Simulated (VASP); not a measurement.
Level of theory: r2SCAN meta-GGA with spin-orbit coupling, VASP's PBE PAW potentials (set 64) (plane waves; VASP).

The input files of a VASP run:

### INCAR
```
SYSTEM = AlNi
PREC = Accurate
ENCUT = 400
EDIFF = 1E-6
NELM = 100
ALGO = Normal
LREAL = .FALSE.
LASPH = .TRUE.
ISMEAR = 0
SIGMA = 0.05
METAGGA = R2SCAN
LMIXTAU = .TRUE.
LMAXMIX = 4
LWAVE = .FALSE.
LCHARG = .FALSE.
LSORBIT = .TRUE.
MAGMOM = 0 0 0 0 0 0
GGA_COMPAT = .FALSE.
```

**KPOINTS**
```
Automatic mesh
0
Gamma
12 12 11
0 0 0
```

KPOINTS_OPT:
```
k-points along high-symmetry lines
5
Line-mode
Reciprocal
  0.000000   0.000000   0.000000 ! GAMMA
 -0.500000   0.500000   0.000000 ! Y

 -0.500000   0.500000   0.000000 ! Y
 -0.496303   0.503697   0.000000 ! C_0

  0.496303   0.496303   0.000000 ! SIGMA_0
  0.000000   0.000000   0.000000 ! GAMMA

  0.000000   0.000000   0.000000 ! GAMMA
  0.000000   0.000000   0.500000 ! Z

  0.000000   0.000000   0.500000 ! Z
  0.496303   0.496303   0.500000 ! A_0

 -0.496303   0.503697   0.500000 ! E_0
 -0.500000   0.500000   0.500000 ! T

 -0.500000   0.500000   0.500000 ! T
 -0.500000   0.500000   0.000000 ! Y

  0.000000   0.000000   0.000000 ! GAMMA
  0.000000   0.500000   0.000000 ! S

  0.000000   0.500000   0.000000 ! S
  0.000000   0.500000   0.500000 ! R

  0.000000   0.500000   0.500000 ! R
  0.000000   0.000000   0.500000 ! Z

  0.000000   0.000000   0.500000 ! Z
 -0.500000   0.500000   0.500000 ! T
```

### POSCAR
```
AlNi
1.0
  2.0091449163  -2.0091309550   0.0000000000
  2.0091449163   2.0091309550   0.0000000000
  0.0000000000   0.0000000000   2.8972130764
Al Ni
1 1
Cart
  4.0182898326   0.0000000000   0.0000000000
  2.0091449163   0.0000000000   1.4486065382
```

POTCAR, in this order: Al Ni (PBE.64 set). Program: vasp_ncl.

**Question.** What does the run give for the energy per atom (σ→0), band gap (over mesh and band path)?

**Answer.** 
```json
{
  "energy per atom (σ→0)": "-10.038 eV/atom",
  "band gap (over mesh and band path)": "none (metal, semimetal or under 0.01 eV)"
}
```

OSZICAR:
```
...
DAV:  11    -0.200764103172E+02    0.29807E-03   -0.12922E-03  7556   0.936E-01    0.621E-02
DAV:  12    -0.200766063258E+02   -0.19601E-03   -0.53846E-04  8812   0.424E-01    0.640E-02
DAV:  13    -0.200766069961E+02   -0.67023E-06   -0.46113E-05  8516   0.155E-01    0.353E-02
DAV:  14    -0.200766016276E+02    0.53685E-05   -0.13946E-05  8852   0.887E-02    0.145E-02
DAV:  15    -0.200766045036E+02   -0.28760E-05   -0.56581E-06  8928   0.440E-02    0.120E-03
DAV:  16    -0.200766049325E+02   -0.42887E-06   -0.41466E-07  4032   0.859E-03
   1 F= -.20076605E+02 E0= -.20076381E+02  d E =-.447661E-03  mag=    -0.0000     0.0000    -0.0000
       N       E                     dE             ncg
```

The structure comes from a computed database's AlNi entry (Cmmm); how it stands against other phases isn't given here. It was relaxed first. The relaxed cell has space group P4/mmm.
